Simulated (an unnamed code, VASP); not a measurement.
# Ca: VASP beside the unnamed code

Wanted: the spread between two codes on one cell, functional and k mesh. The cell is taken from a series of runs on this material, whose earlier steps may have relaxed, scaled, displaced or heated it; both programs get it as it stands.

Main program and level: unnamed code; plane waves, with VASP 6.6.1 beside it; PBE.

**1. Starting point**

The cell holds 3 atoms: 3 Ca. Cell: a = 3.820 Å, b = 3.820 Å, c = 34.800 Å, α = 90.0°, β = 90.0°, γ = 90.0°. Vacuum lies along c.

Structure file:

```xyz
3
Lattice="2.7008 2.7008 0.0000 -2.7008 2.7008 0.0000 0.0000 0.0000 34.8000" Properties=species:S:1:pos:R:3
Ca    0.0000    0.0000    6.5093
Ca    0.0000    2.7008    9.2500
Ca    0.0000    0.0000   11.9907
```

**2. VASP: zone-centre phonons, PBE**

Second derivatives magnify differences that forces hide, and they need a tight electronic threshold.

Lines of VASP's logs that name or quote its potential files are left out.

INCAR reads:

```
SYSTEM = Ca
PREC = Accurate
ENCUT = 500
EDIFF = 1E-08
NELM = 120
ISMEAR = 1
SIGMA = 0.2
LREAL = .FALSE.
ALGO = Normal
GGA = PE
NBANDS = 21
LORBIT = 11
LWAVE = .FALSE.
LCHARG = .FALSE.
ISIF = 2
IBRION = 8
LASPH = .TRUE.
GGA_COMPAT = .FALSE.
NELMDL = -8
KPAR = 2
```

POSCAR reads:

```
Ca
1.0
    2.7008411847      2.7008411847      0.0000000000
   -2.7008411847      2.7008411847      0.0000000000
    0.0000000000      0.0000000000     34.8000260000
Ca
3
Direct
    0.0000000000      0.0000000000      0.1870474833
    0.5000000000      0.5000000000      0.2658043991
    0.0000000000      0.0000000000      0.3445613149
```

KPOINTS reads:

```
Automatic mesh
0
Gamma
12 12 1
0 0 0
```

Potentials, in the order of the species: Ca_sv (PBE family, release 64).

Run with:

```
> mpirun -np 2 vasp_std
```

Numbers of over 12 decimals in the logs are rounded to 6 here.

The program printed:

```text
[banner, memory and clock lines left out]
running    2 mpi-ranks, on    1 nodes
 distrk:  each k-point on    1 cores,    2 groups
 distr:  one band on    1 cores,    1 groups

 POSCAR found type information on POSCAR Ca
 POSCAR found :  1 types and       3 ions
 LDA part: xc-table for (Slater+PW92), standard interpolation
 POSCAR, INCAR and KPOINTS ok, starting setup
 FFT: planning ... GRIDC
 FFT: planning ... GRID_SOFT
 FFT: planning ... GRID
 WAVECAR not read
 entering main loop
       N       E                     dE             d eps       ncg     rms          rms(c)
DAV:   1     0.161811125967E+03    0.16181E+03   -0.14263E+04  1792   0.999E+02
DAV:   2     0.878722525440E+01   -0.15302E+03   -0.15076E+03  1351   0.277E+02
DAV:   3    -0.470448346155E+01   -0.13492E+02   -0.13288E+02  2247   0.467E+01
DAV:   4    -0.578198765689E+01   -0.10775E+01   -0.10706E+01  1735   0.175E+01
DAV:   5    -0.588175759292E+01   -0.99770E-01   -0.99706E-01  2008   0.410E+00
DAV:   6    -0.588456033855E+01   -0.28027E-02   -0.28016E-02  1811   0.630E-01
DAV:   7    -0.588465103796E+01   -0.90699E-04   -0.90682E-04  1944   0.105E-01
DAV:   8    -0.588465478194E+01   -0.37440E-05   -0.37437E-05  1960   0.172E-02    0.417E+00
DAV:   9    -0.502923455057E+01    0.85542E+00   -0.19395E+00  1499   0.746E+00    0.239E+00
DAV:  10    -0.495651575904E+01    0.72719E-01   -0.25520E-01  1645   0.317E+00    0.114E+00
DAV:  11    -0.492798556212E+01    0.28530E-01   -0.75426E-02  1672   0.166E+00    0.215E-01
DAV:  12    -0.492857967232E+01   -0.59411E-03   -0.75567E-03  1961   0.511E-01    0.134E-01
DAV:  13    -0.492993830187E+01   -0.13586E-02   -0.15672E-03  1498   0.258E-01    0.552E-02
DAV:  14    -0.493012354121E+01   -0.18524E-03   -0.74307E-04  1691   0.840E-02    0.384E-02
[...]
DAV:  23    -0.493133656498E+01   -0.53059E-05   -0.20324E-07  1142   0.103E-03    0.197E-04
DAV:  24    -0.493133851807E+01   -0.19531E-05   -0.59357E-08  1231   0.594E-04    0.755E-05
DAV:  25    -0.493133934764E+01   -0.82956E-06   -0.97912E-09  1163   0.285E-04    0.598E-05
DAV:  26    -0.493133974713E+01   -0.39949E-06   -0.89259E-09  1126   0.225E-04    0.489E-05
DAV:  27    -0.493133995257E+01   -0.20544E-06   -0.23806E-10  1002   0.113E-04    0.224E-05
DAV:  28    -0.493134002415E+01   -0.71585E-07    0.25946E-10   970   0.704E-05    0.103E-05
DAV:  29    -0.493134004686E+01   -0.22709E-07    0.42238E-10   939   0.562E-05    0.604E-06
DAV:  30    -0.493134004968E+01   -0.28231E-08    0.71574E-10  1024   0.374E-05
   1 F= -.49313400E+01 E0= -.49310318E+01  d E =-.924609E-03
 Linear response reoptimize wavefunctions to high precision
DAV:   1    -0.493134005134E+01   -0.16576E-08    0.76223E-10  1013   0.232E-05
DAV:   2    -0.493134005137E+01   -0.25466E-10    0.77926E-10   868   0.148E-05
 Linear response DOF=           4
 Linear response progress:
  Degree of freedom:   1/  4
       N       E                     dE             d eps       ncg     rms          rms(c)
RMM:   1    -0.446703124027E+00   -0.44670E+00    0.31710E+00  1860   0.123E+01
RMM:   2    -0.383294871208E+00    0.63408E-01   -0.17595E-01  2962   0.241E+00    0.899E-02
RMM:   3    -0.383576763734E+00   -0.28189E-03   -0.21533E-02  3567   0.691E-01    0.726E-02
RMM:   4    -0.385128409390E+00   -0.15516E-02   -0.60351E-03  4147   0.238E-01    0.859E-02
RMM:   5    -0.386116873496E+00   -0.98846E-03   -0.85431E-04  3847   0.109E-01    0.182E-01
RMM:   6    -0.384878001269E+00    0.12389E-02   -0.30612E-04  3210   0.125E-01    0.729E-03
RMM:   7    -0.384871510302E+00    0.64910E-05   -0.75690E-05  3958   0.304E-02    0.594E-03
RMM:   8    -0.384861197233E+00    0.10313E-04   -0.30336E-05  3979   0.128E-02    0.451E-03
RMM:   9    -0.384866197276E+00   -0.50000E-05   -0.20165E-05  3515   0.130E-02    0.281E-03
RMM:  10    -0.384882372041E+00   -0.16175E-04   -0.21449E-05  4185   0.587E-03    0.809E-04
RMM:  11    -0.384889167741E+00   -0.67957E-05   -0.27578E-05  4418   0.344E-03    0.197E-04
RMM:  12    -0.384887576934E+00    0.15908E-05   -0.22940E-05  4439   0.215E-03    0.624E-05
RMM:  13    -0.384886704016E+00    0.87292E-06   -0.15612E-05  4525   0.159E-03    0.768E-05
RMM:  14    -0.384886917267E+00   -0.21325E-06   -0.12721E-05  4765   0.123E-03    0.120E-04
RMM:  15    -0.384886888810E+00    0.28456E-07   -0.11157E-05  4219   0.100E-03    0.189E-04
RMM:  16    -0.384887292676E+00   -0.40387E-06   -0.91440E-06  3990   0.837E-04    0.247E-04
RMM:  17    -0.384887369849E+00   -0.77173E-07   -0.65387E-06  4613   0.684E-04    0.265E-04
RMM:  18    -0.384887459514E+00   -0.89665E-07   -0.10311E-05  4520   0.572E-04    0.287E-04
RMM:  19    -0.384887516146E+00   -0.56632E-07   -0.10108E-05  4136   0.484E-04    0.308E-04
RMM:  20    -0.384887686571E+00   -0.17042E-06   -0.74489E-06  3420   0.414E-04    0.332E-04
RMM:  21    -0.384887688867E+00   -0.22960E-08   -0.52236E-06  3542   0.347E-04    0.343E-04
 first order change of Fermi-energy   0.14241E-03
 force on displaced ion       1 direction 1 :  -0.698   0.000   0.001
 Linear response progress:
  Degree of freedom:   2/  4
       N       E                     dE             d eps       ncg     rms          rms(c)
RMM:   1    -0.483478641140E+00   -0.48348E+00    0.29962E+00  1263   0.117E+01
RMM:   2    -0.452933977214E+00    0.30545E-01   -0.95904E-02  1962   0.165E+00    0.917E-02
RMM:   3    -0.455904624985E+00   -0.29706E-02   -0.17507E-02  2152   0.529E-01    0.926E-02
RMM:   4    -0.457011220563E+00   -0.11066E-02   -0.30057E-03  2634   0.163E-01    0.919E-02
RMM:   5    -0.457143155087E+00   -0.13193E-03   -0.80965E-04  2521   0.677E-02    0.917E-02
RMM:   6    -0.456457173739E+00    0.68598E-03   -0.13449E-04  1973   0.770E-02    0.237E-02
RMM:   7    -0.456547553439E+00   -0.90380E-04   -0.55531E-05  2228   0.479E-02    0.289E-02
RMM:   8    -0.456697986832E+00   -0.15043E-03   -0.14107E-05  2153   0.215E-02    0.575E-03
RMM:   9    -0.456778427937E+00   -0.80441E-04   -0.56628E-06  2340   0.125E-02    0.120E-03
RMM:  10    -0.456760105939E+00    0.18322E-04    0.93974E-08  2559   0.629E-03    0.201E-03
RMM:  11    -0.456776422949E+00   -0.16317E-04   -0.33631E-06  2737   0.357E-03    0.562E-04
RMM:  12    -0.456772448389E+00    0.39746E-05   -0.12034E-05  2734   0.192E-03    0.342E-04
RMM:  13    -0.456768801443E+00    0.36469E-05   -0.13865E-05  2752   0.134E-03    0.103E-04
RMM:  14    -0.456768012461E+00    0.78898E-06   -0.87040E-06  2844   0.888E-04    0.125E-04
[...]
RMM:  24    -0.456767831414E+00   -0.22526E-07   -0.11058E-06  2777   0.162E-04    0.140E-05
RMM:  25    -0.456767804863E+00    0.26550E-07   -0.84746E-07  2571   0.153E-04    0.126E-05
RMM:  26    -0.456767796186E+00    0.86774E-08   -0.78186E-07  2822   0.137E-04    0.142E-05
RMM:  27    -0.456767791298E+00    0.48879E-08   -0.65894E-07  2870   0.126E-04    0.164E-05
RMM:  28    -0.456767798778E+00   -0.74802E-08   -0.59327E-07  2615   0.117E-04    0.218E-05
RMM:  29    -0.456767793539E+00    0.52395E-08   -0.54023E-07  2619   0.113E-04    0.196E-05
RMM:  30    -0.456767790636E+00    0.29030E-08   -0.49995E-07  2617   0.104E-04    0.203E-05
RMM:  31    -0.456767788465E+00    0.21708E-08   -0.44069E-07  2543   0.975E-05    0.216E-05
 first order change of Fermi-energy  -0.99511E-01
 force on displaced ion       1 direction 3 :  -0.000  -0.000  -1.160
 Linear response progress:
  Degree of freedom:   3/  4
       N       E                     dE             d eps       ncg     rms          rms(c)
RMM:   1    -0.451672614674E+00   -0.45167E+00    0.25565E+00  1983   0.947E+00
RMM:   2    -0.388510686159E+00    0.63162E-01   -0.17960E-01  3019   0.187E+00    0.102E-01
RMM:   3    -0.388869387855E+00   -0.35870E-03   -0.22184E-02  3623   0.520E-01    0.864E-02
RMM:   4    -0.390494597704E+00   -0.16252E-02   -0.60951E-03  4080   0.172E-01    0.984E-02
RMM:   5    -0.391683465885E+00   -0.11889E-02   -0.44512E-04  3635   0.877E-02    0.224E-01
RMM:   6    -0.390122026822E+00    0.15614E-02   -0.44034E-04  3378   0.119E-01    0.684E-03
RMM:   7    -0.390134078414E+00   -0.12052E-04   -0.47254E-05  3977   0.193E-02    0.624E-03
RMM:   8    -0.390164390751E+00   -0.30312E-04   -0.15945E-05  3902   0.110E-02    0.356E-03
RMM:   9    -0.390186394140E+00   -0.22003E-04   -0.21960E-05  4139   0.571E-03    0.901E-04
RMM:  10    -0.390195176589E+00   -0.87824E-05   -0.18936E-05  4212   0.324E-03    0.166E-04
RMM:  11    -0.390196421181E+00   -0.12446E-05   -0.26582E-05  4200   0.210E-03    0.224E-04
RMM:  12    -0.390194476011E+00    0.19452E-05   -0.21464E-05  4246   0.144E-03    0.544E-05
RMM:  13    -0.390194420940E+00    0.55072E-07   -0.12987E-05  4548   0.103E-03    0.587E-05
RMM:  14    -0.390194544569E+00   -0.12363E-06   -0.10319E-05  4269   0.793E-04    0.987E-05
RMM:  15    -0.390194228399E+00    0.31617E-06   -0.76817E-06  3838   0.694E-04    0.746E-05
RMM:  16    -0.390194152072E+00    0.76327E-07   -0.54457E-06  4128   0.546E-04    0.615E-05
RMM:  17    -0.390194174910E+00   -0.22838E-07   -0.39455E-06  4609   0.439E-04    0.675E-05
RMM:  18    -0.390194188454E+00   -0.13544E-07   -0.31149E-06  4701   0.367E-04    0.769E-05
RMM:  19    -0.390194063960E+00    0.12449E-06   -0.21525E-06  3472   0.334E-04    0.751E-05
RMM:  20    -0.390194129831E+00   -0.65871E-07   -0.14257E-06  4019   0.286E-04    0.793E-05
 first order change of Fermi-energy   0.56710E-03
 force on displaced ion       2 direction 1 :  -1.348   0.000   0.000
 Linear response progress:
  Degree of freedom:   4/  4
       N       E                     dE             d eps       ncg     rms          rms(c)
RMM:   1    -0.481479342118E+00   -0.48148E+00    0.29277E+00  1589   0.980E+00
RMM:   2    -0.447677180494E+00    0.33802E-01   -0.70100E-02  1935   0.111E+00    0.116E-01
RMM:   3    -0.450755436062E+00   -0.30783E-02   -0.11947E-02  2225   0.375E-01    0.126E-01
RMM:   4    -0.450951403329E+00   -0.19597E-03   -0.34439E-03  2445   0.156E-01    0.111E-01
RMM:   5    -0.450978298477E+00   -0.26895E-04   -0.15555E-04  2615   0.553E-02    0.103E-01
RMM:   6    -0.450326088306E+00    0.65221E-03   -0.12222E-04  2133   0.962E-02    0.249E-02
RMM:   7    -0.450434593964E+00   -0.10851E-03    0.58409E-05  2187   0.327E-02    0.708E-03
RMM:   8    -0.450527469466E+00   -0.92876E-04    0.60002E-05  2296   0.240E-02    0.160E-03
RMM:   9    -0.450533408936E+00   -0.59395E-05    0.46348E-05  2490   0.123E-02    0.174E-03
RMM:  10    -0.450549988208E+00   -0.16579E-04    0.27272E-05  2653   0.726E-03    0.886E-04
RMM:  11    -0.450552214925E+00   -0.22267E-05    0.16425E-05  2596   0.535E-03    0.365E-04
RMM:  12    -0.450555241351E+00   -0.30264E-05    0.12984E-05  2712   0.400E-03    0.209E-04
RMM:  13    -0.450557059309E+00   -0.18180E-05    0.63725E-06  2505   0.352E-03    0.381E-04
RMM:  14    -0.450556970360E+00    0.88949E-07    0.45812E-06  2724   0.284E-03    0.253E-04
[...]
RMM:  24    -0.450556013078E+00   -0.39327E-07    0.84781E-07  2442   0.102E-03    0.671E-05
RMM:  25    -0.450556003494E+00    0.95845E-08    0.81588E-07  2409   0.973E-04    0.697E-05
RMM:  26    -0.450556042573E+00   -0.39079E-07    0.90284E-07  2685   0.890E-04    0.843E-05
RMM:  27    -0.450556064572E+00   -0.22000E-07    0.89215E-07  2554   0.839E-04    0.877E-05
RMM:  28    -0.450556100208E+00   -0.35636E-07    0.93127E-07  2504   0.782E-04    0.104E-04
RMM:  29    -0.450556129414E+00   -0.29206E-07    0.81671E-07  2619   0.732E-04    0.114E-04
RMM:  30    -0.450556134536E+00   -0.51216E-08    0.81606E-07  2717   0.698E-04    0.118E-04
RMM:  31    -0.450556137877E+00   -0.33417E-08    0.75310E-07  2726   0.659E-04    0.122E-04
 first order change of Fermi-energy  -0.16527E-03
 force on displaced ion       2 direction 3 :   0.000   0.000  -2.344
 Linear response finished
```

From OUTCAR (step 2):

```text
ion  position               nearest neighbor table
   1  0.000  0.000  0.187-
   2  0.500  0.500  0.266-
   3  0.000  0.000  0.345-

  LATTYP: Found a simple tetragonal cell.
 ALAT       =     3.8195662332
 C/A-ratio  =     9.1109890169

 Subroutine GETGRP returns: Found 16 space group operations
 (whereof  8 operations were pure point group operations)

The static configuration has the point symmetry C_4v.
 The point group associated with its full space group is D_4h.

 Found     28 irreducible k-points:

   k-points           NKPTS =     28   k-points in BZ     NKDIM =     28   number of bands    NBANDS=     21

   dimension x,y,z NGX =    28 NGY =   28 NGZ =  256
   dimension x,y,z NGXF=    56 NGYF=   56 NGZF=  512

   ENCUT  =  500.0 eV  36.75 Ry    6.06 a.u.   6.96  6.96 63.45*2*pi/ulx,y,z

   NELECT =      30.0000    total number of electrons

 k-points in reciprocal lattice and weights: Automatic mesh
   0.00000000  0.00000000  0.00000000       0.007
   0.08333333  0.00000000  0.00000000       0.028
   0.16666667  0.00000000  0.00000000       0.028
   0.25000000  0.00000000  0.00000000       0.028
   0.33333333  0.00000000  0.00000000       0.028
   0.41666667  0.00000000  0.00000000       0.028
   0.50000000  0.00000000  0.00000000       0.014
   0.08333333  0.08333333  0.00000000       0.028
   0.16666667  0.08333333  0.00000000       0.056
[...]
0.50000000  0.41666667  0.00000000       0.028
   0.50000000  0.50000000  0.00000000       0.007

 average (electrostatic) potential at core
       1 -52.8702       2 -52.1423       3 -52.8702

  Total        0.0054665      0.0054665      0.0012464      0.0000000      0.0000000      0.0000000
  in kB        0.0172511      0.0172511      0.0039334      0.0000000      0.0000000      0.0000000
  external PRESSURE =       0.0128118 kB  Pullay stress =       0.0000000 kB

  energy-cutoff  :      500.00
  volume of cell :      507.70
      direct lattice vectors                 reciprocal lattice vectors
     2.700841185  2.700841185  0.000000000     0.185127509  0.185127509  0.000000000
    -2.700841185  2.700841185  0.000000000    -0.185127509  0.185127509  0.000000000
     0.000000000  0.000000000 34.800026000     0.000000000  0.000000000  0.028735611

 POSITION                                       TOTAL-FORCE (eV/Angst)
 -----------------------------------------------------------------------------------
      0.00000      0.00000      6.50926         0.000000      0.000000     -0.004291
      0.00000      2.70084      9.25000         0.000000     -0.000000      0.000000
      0.00000      0.00000     11.99074        -0.000000     -0.000000      0.004291
 -----------------------------------------------------------------------------------
    total drift:                                0.000000      0.000000     -0.000023

 Eigenvectors and eigenvalues of the dynamical matrix
 ----------------------------------------------------

   1 f  =    4.622274 THz    29.042603 2PiTHz  154.182460 cm-1    19.116180 meV
             X         Y         Z           dx          dy          dz
      0.000000  0.000000  6.509257    -0.000000    0.000000   -0.406866
      0.000000  2.700841  9.250000     0.000000   -0.000000    0.817875
      0.000000  0.000000 11.990743    -0.000000    0.000000   -0.406866

   2 f  =    3.513602 THz    22.076614 2PiTHz  117.201155 cm-1    14.531085 meV
             X         Y         Z           dx          dy          dz
      0.000000  0.000000  6.509257     0.212757   -0.349171    0.000000
      0.000000  2.700841  9.250000    -0.424522    0.696713    0.000000
      0.000000  0.000000 11.990743     0.212757   -0.349171   -0.000000

   3 f  =    3.513602 THz    22.076614 2PiTHz  117.201155 cm-1    14.531085 meV
             X         Y         Z           dx          dy          dz
      0.000000  0.000000  6.509257    -0.349171   -0.212757   -0.000000
      0.000000  2.700841  9.250000     0.696713    0.424522   -0.000000
      0.000000  0.000000 11.990743    -0.349171   -0.212757   -0.000000

   4 f  =    2.660013 THz    16.713357 2PiTHz   88.728498 cm-1    11.000927 meV
             X         Y         Z           dx          dy          dz
      0.000000  0.000000  6.509257     0.000000   -0.000000   -0.707107
      0.000000  2.700841  9.250000    -0.000000    0.000000   -0.000000
      0.000000  0.000000 11.990743    -0.000000    0.000000    0.707107

   5 f  =    2.094286 THz    13.158789 2PiTHz   69.857871 cm-1     8.661268 meV
             X         Y         Z           dx          dy          dz
      0.000000  0.000000  6.509257    -0.704013   -0.066078   -0.000000
      0.000000  2.700841  9.250000     0.000000    0.000000    0.000000
      0.000000  0.000000 11.990743     0.704013    0.066078    0.000000

   6 f  =    2.094286 THz    13.158789 2PiTHz   69.857871 cm-1     8.661268 meV
             X         Y         Z           dx          dy          dz
      0.000000  0.000000  6.509257    -0.066078    0.704013   -0.000000
      0.000000  2.700841  9.250000    -0.000000   -0.000000   -0.000000
      0.000000  0.000000 11.990743     0.066078   -0.704013    0.000000

   7 f/i=    0.003870 THz     0.024317 2PiTHz    0.129094 cm-1     0.016006 meV
             X         Y         Z           dx          dy          dz
      0.000000  0.000000  6.509257    -0.359782   -0.450966   -0.000000
      0.000000  2.700841  9.250000    -0.360624   -0.452021   -0.000000
      0.000000  0.000000 11.990743    -0.359782   -0.450966   -0.000000

   8 f/i=    0.003870 THz     0.024317 2PiTHz    0.129094 cm-1     0.016006 meV
             X         Y         Z           dx          dy          dz
      0.000000  0.000000  6.509257     0.450966   -0.359782    0.000000
      0.000000  2.700841  9.250000     0.452021   -0.360624    0.000000
      0.000000  0.000000 11.990743     0.450966   -0.359782    0.000000

   9 f/i=    0.011056 THz     0.069467 2PiTHz    0.368789 cm-1     0.045724 meV
             X         Y         Z           dx          dy          dz
      0.000000  0.000000  6.509257    -0.000000   -0.000000    0.578325
      0.000000  2.700841  9.250000    -0.000000   -0.000000    0.575396
      0.000000  0.000000 11.990743    -0.000000   -0.000000    0.578325

 ELASTIC MODULI CONTR FROM IONIC RELAXATION (kBar)
 Direction    XX          YY          ZZ          XY          YZ          ZX
 --------------------------------------------------------------------------------
 XX         -10.5069    -10.5069    -23.8977      0.0000     -0.0000     -0.0000
 YY         -10.5069    -10.5069    -23.8977      0.0000     -0.0000     -0.0000
 ZZ         -23.8977    -23.8977    -54.3551      0.0000     -0.0000     -0.0000
 XY           0.0000      0.0000      0.0000      0.0000      0.0000      0.0000
 YZ          -0.0000     -0.0000     -0.0000      0.0000    -26.0202     -0.0000
 ZX          -0.0000     -0.0000     -0.0000      0.0000     -0.0000    -30.0513
 --------------------------------------------------------------------------------
```

(Continued in part 2 of 2.)

[Lines on the potential files, build, host, timing and source positions are cut from VASP's logs without a mark.]

[Logs are printed without paths, hosts, clocks, repeated set-up lines and the standing remarks that a program may print on its own settings, such as how far it seeks lower states.]

[Hosts, paths, dates, database ids (printed as entryN), source tags and the programs' standing remarks are cut or masked in the printed files.]

[VASP runs that did not converge can be left out without a line of their own.]
